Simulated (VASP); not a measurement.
Given:

```
CELL_PARAMETERS angstrom
      2.82727     0.00000     0.00000
      0.00000     3.99837     0.00000
      0.00000     0.00000    28.83626
ATOMIC_POSITIONS crystal
  Li 0.00000 0.00000 0.27940
  Li 0.50000 0.50000 0.32842
  Li 0.00000 0.00000 0.37744
  Li 0.50000 0.50000 0.42647
  Li 0.00000 0.00000 0.47549
  Li 0.50000 0.50000 0.52451
  Li 0.00000 0.00000 0.57353
  Li 0.50000 0.50000 0.62256
  Li 0.00000 0.00000 0.67158
  Li 0.50000 0.50000 0.72060
  H  0.50000 0.00000 0.32842
  H  0.00000 0.50000 0.27940
  H  0.50000 0.00000 0.42647
  H  0.00000 0.50000 0.37744
  H  0.50000 0.00000 0.52451
  H  0.00000 0.50000 0.47549
  H  0.50000 0.00000 0.62256
  H  0.00000 0.50000 0.57353
  H  0.50000 0.00000 0.72060
  H  0.00000 0.50000 0.67158
```

Computed with PBE GGA, VASP's PBE PAW potentials (set 64) (plane waves; VASP). Settings: PREC = Normal, LREAL = Auto, EDIFF = 1E-5, 450 eV cut-off, 7×5×1 Γ-centred mesh, Gaussian smearing of 0.050 eV, potentials Li_sv H.

### Question
The ions are relaxed. Which structure does the run end with?

### Answer

```
CELL_PARAMETERS angstrom
      2.82727     0.00000     0.00000
      0.00000     3.99837     0.00000
      0.00000     0.00000    28.83626
ATOMIC_POSITIONS crystal
  Li 0.00000 0.00000 0.28367
  Li 0.50000 0.50000 0.32467
  Li 0.00000 0.00000 0.37812
  Li 0.50000 0.50000 0.42608
  Li 0.00000 0.00000 0.47570
  Li 0.50000 0.50000 0.52430
  Li 0.00000 0.00000 0.57392
  Li 0.50000 0.50000 0.62188
  Li 0.00000 0.00000 0.67533
  Li 0.50000 0.50000 0.71633
  H  0.50000 0.00000 0.32678
  H  0.00000 0.50000 0.27991
  H  0.50000 0.00000 0.42621
  H  0.00000 0.50000 0.37761
  H  0.50000 0.00000 0.52440
  H  0.00000 0.50000 0.47560
  H  0.50000 0.00000 0.62239
  H  0.00000 0.50000 0.57379
  H  0.50000 0.00000 0.72009
  H  0.00000 0.50000 0.67322
```

### Question
How much energy does the relaxation gain?

### Answer
The energy (σ→0) changes by -5.1 meV/atom, in 7 ionic steps.

The cell is a thin slab with vacuum, built from LiH (rock salt): (110) face.
